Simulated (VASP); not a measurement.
# BaPbO3 (P4mm) in VASP: single point with r2SCAN

Aim: the single point of BaPbO3 with r2SCAN.

All numbers are computed with VASP 6.6.1; they aren't measurements. Logs are shortened: lines on timing, memory, paths and dates and some standing lists are left out, and cuts for length are marked.

### 1 The cell of the first run

The structure is tetragonal, space group P4mm (No. 99). The conventional cell has a = 3.906 Å, b = 3.906 Å, c = 6.376 Å, α = 90.00°, β = 90.00°, γ = 90.00°. Within 3.3 Å of Ba (site symmetry 4mm) lie 5 O at 2.50 to 2.51 Å. Pb (site symmetry 4mm) has 8 O at 2.24 to 3.02 Å within 3.1 Å. O (site symmetry 4mm) has 1 Ba at 2.50 Å and 4 Pb at 3.02 Å and 4 O at 3.02 Å within 3.3 Å. Within 3.1 Å of O (site symmetry 2mm) lie 2 Pb at 2.24 Å and 2 Ba at 2.51 Å and 6 O at 2.76 to 3.02 Å.

### 2 Single point, r2SCAN

File POSCAR:

```
BaPbO3
1.0
    3.9061981770      0.0000000000      0.0000000000
    0.0000000000      3.9061981770      0.0000000000
    0.0000000000      0.0000000000      6.3760959670
Ba Pb O
1 1 3
Direct
    0.5000000000      0.5000000000      0.5962236435
    0.0000000000      0.0000000000      0.1777057766
    0.5000000000      0.5000000000      0.9876963112
    0.0000000000      0.5000000000      0.3491871343
    0.5000000000      0.0000000000      0.3491871343
```

File INCAR.step1:

```
SYSTEM = BaPbO3
PREC     = Accurate       ! precision mode
ENCUT    = 660            ! plane-wave cutoff, eV
ISMEAR   = 0              ! smearing method
SIGMA    = 0.1            ! smearing width, eV
LREAL    = .False.        ! projectors in reciprocal space
LASPH    = .True.         ! aspherical terms in the spheres
NELM     = 120            ! most SCF steps
NBANDS   = 29             ! bands
GGA      = PE             ! functional
ALGO     = Normal         ! electronic algorithm
EDIFF    = 1E-5           ! SCF threshold, eV
LWAVE    = .True.         ! write WAVECAR
LCHARG   = .False.        ! write CHGCAR
GGA_COMPAT= .False.
```

File INCAR.step2:

```
SYSTEM = BaPbO3
PREC     = Accurate       ! precision mode
ENCUT    = 660            ! plane-wave cutoff, eV
EDIFF    = 1E-6           ! SCF threshold, eV
ISMEAR   = 0              ! smearing method
SIGMA    = 0.1            ! smearing width, eV
LREAL    = .False.        ! projectors in reciprocal space
LASPH    = .True.         ! aspherical terms in the spheres
NELM     = 120            ! most SCF steps
ALGO     = Normal         ! electronic algorithm
ISIF     = 2              ! what is computed and relaxed
LWAVE    = .False.        ! write WAVECAR
LCHARG   = .False.        ! write CHGCAR
METAGGA  = R2SCAN         ! meta-GGA
LMIXTAU  = .True.       
NBANDS   = 29             ! bands
ISTART   = 1            
GGA_COMPAT= .False.
```

File KPOINTS:

```
regular mesh
0
Gamma
  10 10 6
  0 0 0
```

Potentials or basis: VASP PAW PBE potentials, release 64 (Ba_sv, Pb_d, O).

Run with:

```bash
cat potpaw_PBE.64/Ba_sv/POTCAR potpaw_PBE.64/Pb_d/POTCAR potpaw_PBE.64/O/POTCAR > POTCAR
cp INCAR.step1 INCAR
mpirun -np 1 vasp_std > vasp.out
cp INCAR.step2 INCAR
mpirun -np 1 vasp_std > vasp.out
```

OUTCAR:

```text
SYSTEM = BaPbO3
   PREC = Accurate
   ENCUT = 660
   EDIFF = 1E-6
   ISMEAR = 0
   LREAL = .False.
   LASPH = .True.
   NELM = 120
   ISIF = 2
   METAGGA = R2SCAN
   ISTART = 1

 ion  position               nearest neighbor table
   1  0.500  0.500  0.596-   3 2.50   4 2.51   5 2.51   5 2.51   4 2.51   2 3.84   2 3.84   2 3.84
                             2 3.84
   2  0.000  0.000  0.178-   4 2.24   5 2.24   4 2.24   5 2.24   3 3.02   3 3.02   3 3.02   3 3.02
                             1 3.84   1 3.84   1 3.84   1 3.84
   3  0.500  0.500  0.988-   1 2.50   2 3.02   2 3.02   2 3.02   2 3.02
   4  0.000  0.500  0.349-   2 2.24   2 2.24   1 2.51   1 2.51
   5  0.500  0.000  0.349-   2 2.24   2 2.24   1 2.51   1 2.51

  LATTYP: Found a simple tetragonal cell.
 ALAT       =     3.9061981770
 C/A-ratio  =     1.6323022228

  Lattice vectors:

 A1 = (   3.9061981770,   0.0000000000,   0.0000000000)
 A2 = (   0.0000000000,   3.9061981770,   0.0000000000)
 A3 = (   0.0000000000,   0.0000000000,   6.3760959670)

Analysis of symmetry for initial positions (statically):
=====================================================================
 Subroutine PRICEL returns:
 Original cell was already a primitive cell.

 Routine SETGRP: Setting up the symmetry group for a
 simple tetragonal supercell.

 Subroutine GETGRP returns: Found  8 space group operations
 (whereof  8 operations were pure point group operations)
 out of a pool of 16 trial point group operations.

The static configuration has the point symmetry C_4v.

Analysis of symmetry for dynamics (positions and initial velocities):
=====================================================================
 Subroutine PRICEL returns:
 Original cell was already a primitive cell.

 Routine SETGRP: Setting up the symmetry group for a
 simple tetragonal supercell.

 Subroutine GETGRP returns: Found  8 space group operations
 (whereof  8 operations were pure point group operations)
 out of a pool of 16 trial point group operations.

The dynamic configuration has the point symmetry C_4v.

 Subroutine INISYM returns: Found  8 space group operations
 (whereof  8 operations are pure point group operations),
 and found     1 'primitive' translations

----------------------------------------------------------------------------------------

                                     Primitive cell

  volume of cell :      97.2889

  direct lattice vectors                    reciprocal lattice vectors
     3.906198177  0.000000000  0.000000000     0.256003396  0.000000000  0.000000000
     0.000000000  3.906198177  0.000000000     0.000000000  0.256003396  0.000000000
     0.000000000  0.000000000  6.376095967     0.000000000  0.000000000  0.156835782

  length of vectors
     3.906198177  3.906198177  6.376095967     0.256003396  0.256003396  0.156835782

  position of ions in fractional coordinates (direct lattice)
     0.500000000  0.500000000  0.596223643
     0.000000000  0.000000000  0.177705777
     0.500000000  0.500000000  0.987696311
     0.000000000  0.500000000  0.349187134
     0.500000000  0.000000000  0.349187134

  ion indices of the primitive-cell ions
   primitive index   ion index
                 1           1
                 2           2
                 3           3
                 4           4
                 5           5

----------------------------------------------------------------------------------------

 KPOINTS: regular mesh

Automatic generation of k-mesh.
 Grid dimensions read from file:
 generate k-points for:   10   10    6

 Generating k-lattice:

  Cartesian coordinates                     Fractional coordinates (reciprocal lattice)
     0.025600340  0.000000000  0.000000000     0.100000000  0.000000000  0.000000000
     0.000000000  0.025600340  0.000000000     0.000000000  0.100000000  0.000000000
     0.000000000  0.000000000  0.026139297     0.000000000  0.000000000  0.166666667

  Length of vectors
     0.025600340  0.025600340  0.026139297

  Shift w.r.t. Gamma in fractional coordinates (k-lattice)
     0.000000000  0.000000000  0.000000000

 Subroutine IBZKPT returns following result:
 ===========================================

 Found     84 irreducible k-points:

 Following reciprocal coordinates:
            Coordinates               Weight
  0.000000  0.000000  0.000000      1.000000
  0.100000  0.000000  0.000000      4.000000
  0.200000  0.000000  0.000000      4.000000
  0.300000  0.000000  0.000000      4.000000
  0.400000  0.000000  0.000000      4.000000
  0.500000  0.000000  0.000000      2.000000
[... 16 lines left out ...]
  0.100000  0.000000  0.166667      8.000000
  0.200000  0.000000  0.166667      8.000000
 [... further k-points ...]
   k-points           NKPTS =     84   k-points in BZ     NKDIM =     84   number of bands    NBANDS=     29
   number of dos      NEDOS =    301   number of ions     NIONS =      5
   total plane-waves  NPLWV =  69984
   dimension x,y,z NGX =    36 NGY =   36 NGZ =   54
   dimension x,y,z NGXF=    72 NGYF=   72 NGZF=  108
   ions per type =               1   1   3
   NGX,Y,Z   is equivalent  to a cutoff of  15.32, 15.32, 14.08 a.u.
   NGXF,Y,Z  is equivalent  to a cutoff of  30.64, 30.64, 28.16 a.u.
 SYSTEM =  BaPbO3
   PREC   = accura    normal or accurate (medium, high low for compatibility)
   ISTART =      1    job   : 0-new  1-cont  2-samecut
   ICHARG =      0    charge: 1-file 2-atom 10-const
   ISPIN  =      1    spin polarized calculation?
   LNONCOLLINEAR =      F non collinear calculations
   LSORBIT =      F    spin-orbit coupling
   LASPH  =      T    aspherical Exc in radial PAW
   ENCUT  =  660.0 eV  48.51 Ry    6.96 a.u.   8.18  8.18 13.36*2*pi/ulx,y,z
   NELM   =    120;   NELMIN=  2; NELMDL=  0     # of ELM steps
   EDIFF  = 0.1E-05   stopping-criterion for ELM
   LREAL  =      F    real-space projection
   EDIFFG = 0.1E-04   stopping-criterion for IOM
   NSW    =      0    number of steps for IOM
   IBRION =     -1    ionic relax: 0-MD 1-quasi-New 2-CG
   NFREE  =      0    steps in history (QN), initial steepest desc. (CG)
   ISIF   =      2    stress and relaxation
   ISYM   =      2    0-nonsym 1-usesym 2-fastsym
   POTIM  = 0.5000    time-step for ionic-motion
   TEBEG  =    0.0;   TEEND  =   0.0 temperature during run
   PSTRESS=    0.0 pullay stress
   NELECT =      42.0000    total number of electrons
   NUPDOWN=      -1.0000    fix difference up-down
   EMIN   =  10.00;   EMAX   =-10.00  energy-range for DOS
   EFERMI =   0.00;   METHOD = LEGACY
   ISMEAR =     0;   SIGMA  =   0.10  broadening in eV -4-tet -1-fermi 0-gaus
   EFERMI_NEDOS =   21; number of points for ismear=-14 and -15
   IALGO  =     38    algorithm
   IMIX   =      4    mixing-type and parameters
     AMIX     =   0.40;   BMIX     =  1.00
     AMIX_MAG =   1.60;   BMIX_MAG =  1.00
  volume/ion in A,a.u.               =      19.46       131.31
  Fermi-wavevector in a.u.,A,eV,Ry     =   1.237286  2.338132 20.828844  1.530877
  Thomas-Fermi vector in A             =   2.371860
   LORBIT       =      0    0 simple, 1 ext, 2 COOP (PROOUT), +10 PAW based schemes
   METAGGA = R2SCAN    functional components
   LHFCALC =     F    Hartree Fock is set to
   AEXX    =    0.0000 exact exchange contribution
   IVDW    =     0    specifies the selected vdW correction
   LEPSILON=     F    determine dielectric tensor
   LRPA    =     F    only Hartree local field effects (RPA)
 non-spin polarized calculation
 Gauss-broadening in eV      SIGMA  =   0.10
  energy-cutoff  :      660.00
  volume of cell :       97.29
 maximum number of plane-waves:      3784
 NGX is ok and might be reduce to    36
   NGX = 17   NGY = 17   NGZ = 27

 number of electron      42.0000005 magnetization

 Free energy of the ion-electron system (eV)
  ---------------------------------------------------
  ext. energy  EPLUGINS =         0.00000000
  ---------------------------------------------------
  free energy    TOTEN  =      -105.95907638 eV

  energy without entropy =     -105.94043450  energy(sigma->0) =     -105.94975544

 E-fermi :   2.0116     XC(G=0):  -9.9316

 val. band max:        2.0114224140   @ k =   0.4000   0.0000   0.3333
 cond. band min:       2.0142635451   @ k =   0.5000   0.3000   0.0000
 fundamental gap:      0.0028411311
 Fermi energy:         2.0116073745

 k-point     1 :       0.0000    0.0000    0.0000
  band No.  band energies     occupation
      1     -24.2103      2.00000
      2     -16.3967      2.00000
      3     -15.8808      2.00000
      4     -14.5765      2.00000
      5     -14.0260      2.00000
      6     -14.0260      2.00000
[... 21 lines left out ...]
     28      10.8880      0.00000
     29      10.8880      0.00000

 k-point     2 :       0.1000    0.0000    0.0000
  band No.  band energies     occupation
      1     -24.1991      2.00000
      2     -16.3851      2.00000
      3     -15.8940      2.00000
      4     -14.5770      2.00000
      5     -14.0252      2.00000
      6     -13.9947      2.00000
[... 21 lines left out ...]
     28      10.8972      0.00000
     29      11.1147      0.00000

 k-point     3 :       0.2000    0.0000    0.0000
  band No.  band energies     occupation
      1     -24.1696      2.00000
      2     -16.3550      2.00000
      3     -15.9326      2.00000
      4     -14.5698      2.00000
      5     -14.0228      2.00000
      6     -13.9713      2.00000
[... 21 lines left out ...]
     28      10.8904      0.00000
     29      11.2674      0.00000

 k-point     4 :       0.3000    0.0000    0.0000
  band No.  band energies     occupation
      1     -24.1326      2.00000
      2     -16.3166      2.00000
      3     -15.9898      2.00000
      4     -14.5462      2.00000
      5     -14.0199      2.00000
      6     -13.9720      2.00000
[... 597 lines left out ...]
     28      10.8856      0.00000
     29      10.9306      0.00000

 k-point    23 :       0.1000    0.0000    0.1667
  band No.  band energies     occupation
      1     -24.1987      2.00000
      2     -16.4064      2.00000
      3     -15.8940      2.00000
      4     -14.5425      2.00000
      5     -14.0253      2.00000
      6     -13.9950      2.00000
[... 21 lines left out ...]
     28      10.9065      0.00000
     29      11.1873      0.00000

 k-point    24 :       0.2000    0.0000    0.1667
  band No.  band energies     occupation
      1     -24.1693      2.00000
      2     -16.3713      2.00000
      3     -15.9326      2.00000
      4     -14.5506      2.00000
      5     -14.0229      2.00000
      6     -13.9765      2.00000
[... 21 lines left out ...]
     28      10.9268      0.00000
     29      11.2645      0.00000

 [... further k-points ...]

------------------------ aborting loop because EDIFF is reached ----------------------------------------

  FORCE on cell =-STRESS in cart. coord.  units (eV):
  Direction    XX          YY          ZZ          XY          YZ          ZX
  --------------------------------------------------------------------------------------
  -------------------------------------------------------------------------------------
  Total        0.7313412      0.7313412      1.1890805      0.0000000      0.0000000      0.0000000
  in kB       12.0439031     12.0439031     19.5820632      0.0000000      0.0000000      0.0000000
  external PRESSURE =      14.5566231 kB  Pullay stress =       0.0000000 kB

 VOLUME and BASIS-vectors are now :
 -----------------------------------------------------------------------------
  energy-cutoff  :      660.00
  volume of cell :       97.29
      direct lattice vectors                 reciprocal lattice vectors
     3.906198177  0.000000000  0.000000000     0.256003396  0.000000000  0.000000000
     0.000000000  3.906198177  0.000000000     0.000000000  0.256003396  0.000000000
     0.000000000  0.000000000  6.376095967     0.000000000  0.000000000  0.156835782

 POSITION                                       TOTAL-FORCE (eV/Angst)
 -----------------------------------------------------------------------------------
      1.95310      1.95310      3.80158        -0.000000      0.000000      0.143918
      0.00000      0.00000      1.13307        -0.000000      0.000000     -0.151330
      1.95310      1.95310      6.29765        -0.000000     -0.000000      0.217317
      0.00000      1.95310      2.22645         0.000000      0.000000     -0.104953
      1.95310      0.00000      2.22645         0.000000      0.000000     -0.104953
 -----------------------------------------------------------------------------------
    total drift:                                0.000000      0.000000      0.001492

  FREE ENERGIE OF THE ION-ELECTRON SYSTEM (eV)
  ---------------------------------------------------
  free  energy   TOTEN  =      -105.9590763762 eV

  energy  without entropy=     -105.9404345002  energy(sigma->0) =     -105.94975544
```

Wall time 8 min (1 thread of Intel Xeon 6975P-C (Granite Rapids), shared host); peak memory 0.52 GiB.

Results:

* Free energy: -105.9591 eV
* Pressure: 1.5 GPa
* Largest force: 0.217 eV/Å
* Band gap on the k mesh: zero (bands 21 and 22 overlap by 0.59 eV)

Forces in eV/Å, atoms in the order of the input:
```
Ba   0.000  0.000  0.144
Pb   0.000  0.000 -0.151
O    0.000  0.000  0.217
O    0.000  0.000 -0.105
O    0.000  0.000 -0.105
```

Stress tensor (GPa, compression positive):
```
1.20 0.00 0.00
0.00 1.20 0.00
0.00 0.00 1.96
```

Levels at points of the mesh, in eV from the Fermi level:
| k point | band 19 | band 20 | band 21 | band 22 | band 23 | band 24 |
| --- | --- | --- | --- | --- | --- | --- |
| (0.00, 0.00, 0.00) | -0.77 | -0.55 | -0.55 | -0.37 | 3.79 | 4.34 |
| (0.50, 0.00, 0.00) | -0.63 | -0.62 | -0.35 | 1.06 | 4.54 | 4.99 |
| (0.50, 0.50, 0.00) | -0.52 | -0.51 | -0.34 | -0.08 | 2.98 | 6.77 |
| (0.00, 0.00, 0.50) | -0.70 | -0.48 | -0.34 | -0.34 | 2.34 | 5.88 |
| (0.50, 0.00, 0.50) | -1.20 | -0.39 | 0.15 | 1.12 | 4.75 | 5.47 |
| (0.50, 0.50, 0.50) | -1.02 | -0.34 | -0.08 | 0.23 | 3.88 | 6.63 |

Caveat: the PAW data sets were made with another functional, which shifts forces and pressure a little; spin-orbit coupling is left out, which moves the levels of the heavy elements.
